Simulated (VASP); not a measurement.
All values below come from r2SCAN meta-GGA, VASP's PBE PAW potentials (set 64) (plane waves; VASP 6.6.1).

VASP ran on this input.

INCAR:
```
SYSTEM=K
PREC=Accurate; ENCUT=530; LREAL=.False.
LASPH=.True.
EDIFF=1E-7; NELM=100; ALGO=Normal
LMIXTAU=.True.
ISMEAR=1; SIGMA=0.1
METAGGA=R2SCAN
IBRION=6; NSW=1; ISIF=3
POTIM=0.015; NFREE=2
LWAVE=.False.; LCHARG=.False.
```

KPOINTS:
```
Automatic mesh
0
Gamma
9 9 9
0 0 0
```

POSCAR:
```
K
1
   -2.6699986282     2.6699986282     2.6699986282
    2.6699986282    -2.6699986282     2.6699986282
    2.6699986282     2.6699986282    -2.6699986282
K
1
Direct
  0.0000000000   0.0000000000   0.0000000000
```

POTCAR, in this order: K_sv (PBE.64 set). Program: vasp_std.

The resulting files:

### OUTCAR
```
 ion  position               nearest neighbor table
   1  0.000  0.000  0.000-
  LATTYP: Found a body centered cubic cell.
 ALAT       =     5.3399972564
 Subroutine PRICEL returns:
 Original cell was already a primitive cell.
 Subroutine GETGRP returns: Found 48 space group operations
The static configuration has the point symmetry O_h .
The dynamic configuration has the point symmetry O_h .
 Subroutine INISYM returns: Found 48 space group operations
 Subroutine IBZKPT returns following result:
 Found     35 irreducible k-points:

 Following reciprocal coordinates:
            Coordinates               Weight
  0.000000  0.000000  0.000000      1.000000
  0.111111  0.000000  0.000000     12.000000
  0.222222  0.000000  0.000000     12.000000
  0.333333  0.000000  0.000000     12.000000
  0.444444  0.000000  0.000000     12.000000
  0.111111  0.111111  0.000000     24.000000
  0.222222  0.111111  0.000000     48.000000
  0.333333  0.111111  0.000000     48.000000
  0.444444  0.111111  0.000000     24.000000
  0.222222  0.222222  0.000000     24.000000
...
```

### OSZICAR
```
...
DAV:  12    -0.601536100488E+01    0.37824E-05   -0.35032E-06  3528   0.275E-02    0.906E-04
DAV:  13    -0.601536104218E+01   -0.37294E-07   -0.98560E-07  4280   0.119E-02
  11 F= -.60153610E+01 E0= -.60152941E+01  d E =-.200858E-03
       N       E                     dE             d eps       ncg     rms          rms(c)
DAV:   1    -0.602154686866E+01   -0.61859E-02   -0.58426E-01  3656   0.715E+00    0.466E-01
DAV:   2    -0.601535843688E+01    0.61884E-02   -0.75038E-03  3760   0.113E+00    0.287E-01
DAV:   3    -0.601264636867E+01    0.27121E-02   -0.55286E-02  3328   0.268E+00    0.666E-02
DAV:   4    -0.601504811533E+01   -0.24017E-02   -0.96778E-03  3336   0.131E+00    0.444E-02
DAV:   5    -0.601542547629E+01   -0.37736E-03   -0.65108E-03  3312   0.111E+00    0.962E-03
DAV:   6    -0.601532705974E+01    0.98417E-04   -0.87393E-04  3520   0.449E-01    0.975E-03
DAV:   7    -0.601532313403E+01    0.39257E-05   -0.61422E-04  3336   0.357E-01    0.719E-03
DAV:   8    -0.601538790994E+01   -0.64776E-04   -0.47483E-04  3408   0.302E-01    0.292E-03
DAV:   9    -0.601534431196E+01    0.43598E-04   -0.54729E-05  4312   0.872E-02    0.116E-03
DAV:  10    -0.601535136972E+01   -0.70578E-05   -0.41654E-06  5424   0.270E-02    0.675E-04
DAV:  11    -0.601536029238E+01   -0.89227E-05   -0.53460E-06  3768   0.330E-02    0.440E-04
DAV:  12    -0.601535912245E+01    0.11699E-05   -0.11654E-06  4400   0.158E-02    0.194E-04
DAV:  13    -0.601536394517E+01   -0.48227E-05   -0.45960E-07  4760   0.888E-03    0.841E-05
DAV:  14    -0.601536177145E+01    0.21737E-05   -0.20291E-07  3744   0.626E-03    0.415E-05
DAV:  15    -0.601536075712E+01    0.10143E-05   -0.90774E-08  3920   0.455E-03    0.215E-05
DAV:  16    -0.601536087372E+01   -0.11660E-06   -0.24375E-09  2984   0.696E-04    0.122E-05
DAV:  17    -0.601536103099E+01   -0.15727E-06   -0.21140E-09  2368   0.573E-04    0.695E-06
DAV:  18    -0.601536114905E+01   -0.11805E-06   -0.10249E-09  2288   0.482E-04    0.280E-06
DAV:  19    -0.601536113970E+01    0.93515E-08   -0.51944E-11  2232   0.102E-04
  12 F= -.60153611E+01 E0= -.60152941E+01  d E =-.201066E-03
       N       E                     dE             d eps       ncg     rms          rms(c)
DAV:   1    -0.602805117040E+01   -0.12690E-01   -0.78755E-01  3560   0.845E+00    0.701E-01
DAV:   2    -0.601503212597E+01    0.13019E-01   -0.14777E-02  3768   0.162E+00    0.422E-01
DAV:   3    -0.600568235618E+01    0.93498E-02   -0.10230E-01  3448   0.341E+00    0.125E-01
DAV:   4    -0.601341565334E+01   -0.77333E-02   -0.21087E-02  3392   0.192E+00    0.703E-02
DAV:   5    -0.601473122310E+01   -0.13156E-02   -0.16049E-03  4608   0.527E-01    0.502E-02
DAV:   6    -0.601453254254E+01    0.19868E-03   -0.74586E-03  3344   0.118E+00    0.124E-02
DAV:   7    -0.601565482474E+01   -0.11223E-02   -0.26490E-03  3320   0.710E-01    0.769E-03
DAV:   8    -0.601536371746E+01    0.29111E-03   -0.16918E-03  3288   0.566E-01    0.297E-03
DAV:   9    -0.601539394822E+01   -0.30231E-04   -0.13726E-04  3536   0.123E-01    0.337E-03
DAV:  10    -0.601536191471E+01    0.32034E-04   -0.35556E-05  3600   0.829E-02    0.183E-03
DAV:  11    -0.601536493502E+01   -0.30203E-05   -0.55885E-06  5712   0.313E-02    0.120E-03
DAV:  12    -0.601536179890E+01    0.31361E-05   -0.35462E-06  3648   0.282E-02    0.106E-03
DAV:  13    -0.601536112332E+01    0.67558E-06   -0.12833E-06  3688   0.133E-02    0.326E-04
DAV:  14    -0.601536126859E+01   -0.14526E-06   -0.53466E-07  3784   0.845E-03    0.227E-04
DAV:  15    -0.601536123213E+01    0.36459E-07   -0.12359E-07  3896   0.456E-03
  13 F= -.60153612E+01 E0= -.60152942E+01  d E =-.201048E-03
       N       E                     dE             d eps       ncg     rms          rms(c)
DAV:   1    -0.601380925547E+01    0.15520E-02   -0.98890E-01   560   0.921E+00    0.311E-01
DAV:   2    -0.601375871933E+01    0.50536E-04   -0.30320E-02   576   0.236E+00    0.195E-01
DAV:   3    -0.600124558136E+01    0.12513E-01   -0.70687E-02   576   0.310E+00    0.177E-02
DAV:   4    -0.599405664471E+01    0.71889E-02   -0.82455E-02   576   0.317E+00    0.106E-02
DAV:   5    -0.599883461903E+01   -0.47780E-02   -0.70359E-02   576   0.314E+00    0.217E-02
DAV:   6    -0.600337624449E+01   -0.45416E-02   -0.73771E-03   624   0.123E+00    0.816E-03
DAV:   7    -0.601541897951E+01   -0.12043E-01   -0.29670E-02   576   0.248E+00    0.101E-02
DAV:   8    -0.601536728168E+01    0.51698E-04   -0.24269E-04  1000   0.200E-01    0.119E-02
DAV:   9    -0.601531019320E+01    0.57088E-04   -0.20901E-05   856   0.656E-02    0.119E-02
DAV:  10    -0.601538242860E+01   -0.72235E-04   -0.82084E-04   576   0.418E-01    0.116E-02
DAV:  11    -0.601541430047E+01   -0.31872E-04   -0.69250E-04   576   0.411E-01    0.173E-02
DAV:  12    -0.601551972236E+01   -0.10542E-03   -0.11969E-03   560   0.516E-01    0.200E-02
DAV:  13    -0.601551865322E+01    0.10691E-05   -0.46507E-06   912   0.343E-02    0.199E-02
DAV:  14    -0.601551351699E+01    0.51362E-05   -0.16427E-05   560   0.602E-02    0.196E-02
DAV:  15    -0.601553392757E+01   -0.20411E-04   -0.82811E-05   560   0.137E-01    0.189E-02
DAV:  16    -0.601553386603E+01    0.61538E-07   -0.18574E-06   744   0.179E-02    0.184E-02
DAV:  17    -0.601553964683E+01   -0.57808E-05   -0.40391E-06   560   0.362E-02    0.171E-02
DAV:  18    -0.601553856256E+01    0.10843E-05   -0.41748E-05   560   0.102E-01    0.145E-02
DAV:  19    -0.601553681098E+01    0.17516E-05   -0.12214E-05   576   0.551E-02    0.127E-02
DAV:  20    -0.601552990859E+01    0.69024E-05   -0.89075E-06   568   0.433E-02    0.754E-03
DAV:  21    -0.601552385149E+01    0.60571E-05   -0.24135E-05   560   0.757E-02    0.529E-03
DAV:  22    -0.601552925127E+01   -0.53998E-05   -0.54825E-06   560   0.351E-02    0.373E-03
DAV:  23    -0.601552784240E+01    0.14089E-05   -0.85700E-07   704   0.140E-02    0.194E-03
DAV:  24    -0.601553186927E+01   -0.40269E-05   -0.63661E-07   632   0.113E-02    0.798E-04
DAV:  25    -0.601553132385E+01    0.54542E-06   -0.36423E-07   576   0.941E-03    0.446E-04
DAV:  26    -0.601553199429E+01   -0.67044E-06   -0.15708E-07   576   0.605E-03    0.279E-04
DAV:  27    -0.601553202862E+01   -0.34335E-07   -0.72374E-08   600   0.432E-03
  14 F= -.60155320E+01 E0= -.60154538E+01  d E =-.234620E-03
       N       E                     dE             d eps       ncg     rms          rms(c)
DAV:   1    -0.600238406384E+01    0.13148E-01   -0.26201E+00   560   0.140E+01    0.597E-02
DAV:   2    -0.600919273318E+01   -0.68087E-02   -0.79160E-02   560   0.348E+00    0.375E-02
DAV:   3    -0.599125975747E+01    0.17933E-01   -0.87051E-02   560   0.329E+00    0.164E-02
DAV:   4    -0.601409626005E+01   -0.22837E-01   -0.50950E-02   560   0.288E+00    0.139E-02
DAV:   5    -0.600971520356E+01    0.43811E-02   -0.93619E-03   560   0.165E+00    0.875E-03
DAV:   6    -0.600936169383E+01    0.35351E-03   -0.13026E-04  1048   0.134E-01    0.779E-03
DAV:   7    -0.600871026874E+01    0.65143E-03   -0.12537E-04   576   0.191E-01    0.811E-03
DAV:   8    -0.601468232884E+01   -0.59721E-02   -0.14522E-02   560   0.190E+00    0.422E-03
DAV:   9    -0.601551158476E+01   -0.82926E-03   -0.46695E-03   560   0.105E+00    0.428E-03
DAV:  10    -0.601549405459E+01    0.17530E-04   -0.90631E-05  1064   0.787E-02    0.861E-03
DAV:  11    -0.601549091455E+01    0.31400E-05   -0.13750E-06   776   0.171E-02    0.867E-03
DAV:  12    -0.601552306644E+01   -0.32152E-04   -0.15578E-04   560   0.216E-01    0.528E-03
DAV:  13    -0.601553226892E+01   -0.92025E-05   -0.10122E-04   560   0.152E-01    0.435E-03
DAV:  14    -0.601553237537E+01   -0.10645E-06   -0.41619E-07   976   0.888E-03    0.411E-03
DAV:  15    -0.601553359153E+01   -0.12162E-05   -0.22093E-06   560   0.229E-02    0.429E-03
DAV:  16    -0.601553379070E+01   -0.19916E-06   -0.13460E-06   560   0.178E-02    0.357E-03
DAV:  17    -0.601553326752E+01    0.52318E-06   -0.84754E-07   560   0.140E-02    0.267E-03
DAV:  18    -0.601553323058E+01    0.36939E-07   -0.20671E-08   600   0.212E-03
  15 F= -.60155332E+01 E0= -.60154551E+01  d E =-.234437E-03
```

File OUTCAR:
```
------------------------ aborting loop because EDIFF is reached ----------------------------------------
  FORCE on cell =-STRESS in cart. coord.  units (eV):
  Direction    XX          YY          ZZ          XY          YZ          ZX
  --------------------------------------------------------------------------------------
  Total       -0.0079430     -0.0079430     -0.0079430     -0.0000000     -0.0000000      0.0000000
  in kB       -0.1671486     -0.1671486     -0.1671486     -0.0000000     -0.0000000      0.0000000
  external PRESSURE =      -0.1671486 kB  Pullay stress =       0.0000000 kB
  volume of cell :       76.14
      direct lattice vectors                 reciprocal lattice vectors
    -2.669998628  2.669998628  2.669998628     0.000000000  0.187266014  0.187266014
     2.669998628 -2.669998628  2.669998628     0.187266014  0.000000000  0.187266014
     2.669998628  2.669998628 -2.669998628     0.187266014  0.187266014  0.000000000
 POSITION                                       TOTAL-FORCE (eV/Angst)
 -----------------------------------------------------------------------------------
     -0.01500      0.00000      0.00000         0.000000     -0.000000      0.000000
 -----------------------------------------------------------------------------------
    total drift:                               -0.000007     -0.000000     -0.000000
  FREE ENERGIE OF THE ION-ELECTRON SYSTEM (eV)
  ---------------------------------------------------
  free  energy   TOTEN  =        -6.0155332306 eV

  energy  without entropy=       -6.0152987934  energy(sigma->0) =       -6.01545508

   1 f  =    0.000000 THz     0.000000 2PiTHz    0.000000 cm-1     0.000000 meV
             X         Y         Z           dx          dy          dz
      0.000000  0.000000  0.000000     0.554700   -0.832050    0.000000

   2 f  =    0.000000 THz     0.000000 2PiTHz    0.000000 cm-1     0.000000 meV
             X         Y         Z           dx          dy          dz
      0.000000  0.000000  0.000000    -0.832050   -0.554700    0.000000

   3 f  =    0.000000 THz     0.000000 2PiTHz    0.000000 cm-1     0.000000 meV
             X         Y         Z           dx          dy          dz
      0.000000  0.000000  0.000000     0.000000    0.000000    1.000000

 ELASTIC MODULI CONTR FROM IONIC RELAXATION (kBar)
 Direction    XX          YY          ZZ          XY          YZ          ZX
 --------------------------------------------------------------------------------
 XX           0.0000      0.0000      0.0000      0.0000      0.0000      0.0000
 YY           0.0000      0.0000      0.0000      0.0000      0.0000      0.0000
 ZZ           0.0000      0.0000      0.0000      0.0000      0.0000      0.0000
 XY           0.0000      0.0000      0.0000      0.0000      0.0000      0.0000
 YZ           0.0000      0.0000      0.0000      0.0000      0.0000      0.0000
 ZX           0.0000      0.0000      0.0000      0.0000      0.0000      0.0000
 --------------------------------------------------------------------------------

 TOTAL ELASTIC MODULI (kBar)
 Direction    XX          YY          ZZ          XY          YZ          ZX
 --------------------------------------------------------------------------------
 XX          37.8081     33.8497     33.8497      0.0000      0.0000     -0.0000
 YY          33.8497     37.8081     33.8497     -0.0000      0.0000     -0.0000
 ZZ          33.8497     33.8497     37.8081      0.0000      0.0000     -0.0000
 XY           0.0000     -0.0000      0.0000     32.4367      0.0000     -0.0000
 YZ           0.0000      0.0000      0.0000      0.0000     32.4367     -0.0000
 ZX          -0.0000     -0.0000     -0.0000     -0.0000     -0.0000     32.4367
 --------------------------------------------------------------------------------
```
(Selected blocks of OUTCAR.)

Finite-difference elastic constants of metals are sensitive to mesh and smearing; only one mesh and smearing were run here, so the shear constants, above all the small difference C11 − C12, may not be converged.

The compound is K in the bcc structure. It was relaxed first.
